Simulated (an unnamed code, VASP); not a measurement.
# Si9GeC182 (regrown after partial melting: C with 5 % Si on C sites, (111)) in two plane-wave programs, part 2 of 2

Aim: how closely do two programs agree when they are given the same cell, functional and k mesh? Of the first pair: The structure shown is the start of the unnamed-code relaxation below; VASP solves that cell, so the two are compared at the walk's first step.

VASP 6.6.1 and the unnamed code.

So far. Step 3 (VASP: single point, PBE, start cell, pair 1): The run ends at a pressure of 23.13 GPa, with forces up to 2.4 eV/Å.

### 4. Differences

Known differences besides the potentials themselves: the cutoff is 420 eV in the unnamed code and 520 eV in VASP (PREC = Accurate, projectors in real space). Total energies have different zeros and are not compared.

Forces on 7 of the 192 atoms, those with the largest forces and the largest differences (eV/Å; atoms numbered as in POSCAR):

```tsv
atom	unnamed code x, y, z	VASP x, y, z
Ge1	0.070, 0.044, 0.754	0.055, 0.034, 0.736
Si2	0.012, 0.000, 1.236	0.011, -0.002, 1.224
C119	0.014, -0.210, -0.009	0.001, -0.193, -0.003
C120	2.043, 1.137, -0.236	1.971, 1.091, -0.255
C130	0.046, -2.413, -0.582	0.047, -2.300, -0.572
C167	-0.176, 0.128, -0.079	-0.164, 0.116, -0.072
C168	-2.043, 1.245, -0.583	-1.953, 1.190, -0.583
```

The forces differ by 14 meV/Å r.m.s., which is 7.6 % of the r.m.s. force of 0.180 eV/Å (both taken over all components).

### 5. The unnamed code: relaxation, PBE

This run makes the geometry at which the two programs are then compared.

The structure compared here is the end of the unnamed-code relaxation.

This is the run of step 2 again, met here at its other cell.

### 6. VASP: single point, PBE, relaxed atoms in a fixed cell, pair 2

The same cell, functional, mesh and smearing now go to VASP, with its own data sets.

INCAR

```
SYSTEM = Si9GeC182
PREC = Accurate
ENCUT = 520
EDIFF = 1E-06
NELM = 120
ISMEAR = -1
SIGMA = 0.05
LREAL = Auto
ALGO = Normal
GGA = PE
NBANDS = 523
LORBIT = 11
LWAVE = .FALSE.
LCHARG = .FALSE.
ISIF = 2
LASPH = .TRUE.
GGA_COMPAT = .FALSE.
EFERMI = MIDGAP
```

POSCAR

```
Si9GeC182
1.0
   10.0861700000      0.0000000000      0.0000000000
    0.0000000000      8.7348800000      0.0000000000
    0.0000000000      0.0000000000     12.8231300000
Ge Si C
1 9 182
Direct
    0.8624200000      0.0629500000      0.9260500000
    0.8607000000      0.0623100000      0.0854100000
    0.1099400000      0.2273700000      0.1164400000
[... 2 atom lines left out ...]
    0.9989900000      0.1453600000      0.7643400000
    0.2171900000      0.1810500000      0.7802800000
[... 2 atom lines left out ...]
    0.6063000000      0.8884500000      0.8959900000
[... 2 atom lines left out ...]
    0.0001200000      0.9602400000      0.1191300000
[... 1 atom line left out ...]
    0.8558400000      0.2530100000      0.1189700000
[... 16 atom lines left out ...]
    0.8590700000      0.7259400000      0.1139700000
[... 11 atom lines left out ...]
    0.9899900000      0.3206100000      0.9468200000
    0.9739700000      0.3281500000      0.0686600000
[... 4 atom lines left out ...]
    0.9878000000      0.8028100000      0.9445600000
    0.9861800000      0.8027200000      0.0722700000
[... 2 atom lines left out ...]
    0.1185100000      0.0581800000      0.9501900000
    0.1154300000      0.0393800000      0.0697800000
[... 2 atom lines left out ...]
    0.7181000000      0.9668200000      0.1179700000
[... 13 atom lines left out ...]
    0.6102000000      0.2293900000      0.1144600000
[... 17 atom lines left out ...]
    0.7323200000      0.3179400000      0.9426300000
    0.7307000000      0.3166600000      0.0720400000
[... 8 atom lines left out ...]
    0.7445300000      0.7921700000      0.9486200000
    0.7328000000      0.8047300000      0.0727800000
    0.6047500000      0.0789900000      0.9448200000
    0.6057200000      0.0639900000      0.0717600000
[... 4 atom lines left out ...]
    0.9792500000      0.9507200000      0.7291700000
[... 1 atom line left out ...]
    0.8484300000      0.2318500000      0.7258300000
[... 8 atom lines left out ...]
    0.8535000000      0.8751100000      0.7745000000
    0.0161700000      0.1628200000      0.9042200000
    0.2407900000      0.1501000000      0.9204200000
[... 1 atom line left out ...]
    0.1166400000      0.4046300000      0.9105300000
[... 4 atom lines left out ...]
    0.9867700000      0.6368500000      0.9082700000
    0.8465600000      0.7082300000      0.7483300000
    0.8624300000      0.8640200000      0.8959000000
    0.8641300000      0.3886200000      0.7764700000
    0.8623000000      0.3918100000      0.9028600000
[... 6 atom lines left out ...]
    0.1050800000      0.8842500000      0.7760500000
    0.1092000000      0.8917800000      0.9027000000
[... 9 atom lines left out ...]
    0.7332000000      0.9774800000      0.7266000000
[... 1 atom line left out ...]
    0.6050600000      0.8987500000      0.7541400000
[... 11 atom lines left out ...]
    0.6076500000      0.2226700000      0.7270000000
[... 1 atom line left out ...]
    0.4799600000      0.1507100000      0.9047900000
    0.7279400000      0.1453100000      0.7680400000
    0.7157300000      0.1632600000      0.8906400000
    0.6200800000      0.3812900000      0.7697800000
    0.6064600000      0.3977500000      0.9060100000
[... 3 atom lines left out ...]
    0.7339400000      0.6281300000      0.9123100000
[... 17 atom lines left out ...]
    0.6072200000      0.0642100000      0.5636400000
```

KPOINTS

```
Automatic mesh
0
Gamma
1 2 1
0 0 0
```

The projector-augmented-wave data sets are Ge_d, Si and C (PBE family, release 64).

Started as:

```console
$ export OMP_NUM_THREADS=3
$ mpirun -np 1 vasp_std
```

Numbers of over 12 decimals in the logs are rounded to 6 here.

Output:

```text
[... set-up lines as in an earlier step ...]
 entering main loop
       N       E                     dE             d eps       ncg     rms          rms(c)
DAV:   1     0.438513680145E+04    0.43851E+04   -0.37836E+05  2511   0.161E+03
DAV:   2    -0.112818202677E+04   -0.55133E+04   -0.49886E+04  2452   0.383E+02
DAV:   3    -0.170002535700E+04   -0.57184E+03   -0.55538E+03  2543   0.116E+02
DAV:   4    -0.172651381048E+04   -0.26488E+02   -0.26273E+02  2680   0.276E+01
[...]
DAV:  18    -0.165266835650E+04    0.91154E-04   -0.80380E-04  2584   0.193E-02    0.806E-03
DAV:  19    -0.165266836333E+04   -0.68273E-05   -0.60079E-05  2592   0.920E-03    0.208E-02
DAV:  20    -0.165266836423E+04   -0.90089E-06   -0.27101E-06  1624   0.215E-03
   1 F= -.16526684E+04 E0= -.16526578E+04  d E =-.210661E-01
```

OUTCAR, selected parts (step 6):

```text
  FREE ENERGIE OF THE ION-ELECTRON SYSTEM (eV)
  ---------------------------------------------------
  free  energy   TOTEN  =     -1652.6683642271 eV

  energy  without entropy=    -1652.6472981604  energy(sigma->0) =    -1652.65783119

[... 1 part as in an earlier step ...]

[... 1 further part left out ...]
[key lines of the parts left out:]
E-fermi :  11.4076
```

The run ends at a pressure of 23.01 GPa, with forces up to 0.093 eV/Å.

### 7. Comparison

Compared:

```tsv
quantity	unnamed code	VASP	difference
gap on the k mesh (eV)	0.339	0.338	+0.002
```

The largest component of a force difference here is 81 meV/Å. A gap on the mesh is an upper bound, since the band edges may lie between its points. VASP's last cycles still show a density residual of 2e-03, so its state may not be settled.

### 8. Outcome

| Property | Result |
| --- | --- |
| r.m.s. force difference (single point, PBE, start cell, pair 1) | 14 meV/Å |
| r.m.s. force difference (single point, PBE, relaxed atoms in a fixed cell, pair 2) | 13 meV/Å |

What this shows: The r.m.s. force difference is 14 meV/Å (single point, PBE, start cell, pair 1), beyond the 12 meV/Å picked in this series as the mark of a large difference. What causes the difference of the single point, PBE, start cell, pair 1 pair stays open here. What causes the difference of the single point, PBE, relaxed atoms in a fixed cell, pair 2 pair stays open here. How closely two codes agree says nothing of how well the functional describes the real material.

[Lines on the potential files, build, host, timing and source positions are cut from VASP's logs without a mark.]

[Logs are printed without paths, hosts, clocks, repeated set-up lines and the standing remarks that a program may print on its own settings, such as how far it seeks lower states.]

[Hosts, paths, dates, database ids (printed as entryN), source tags and the programs' standing remarks are cut or masked in the printed files.]

[VASP runs that did not converge can be left out without a line of their own.]
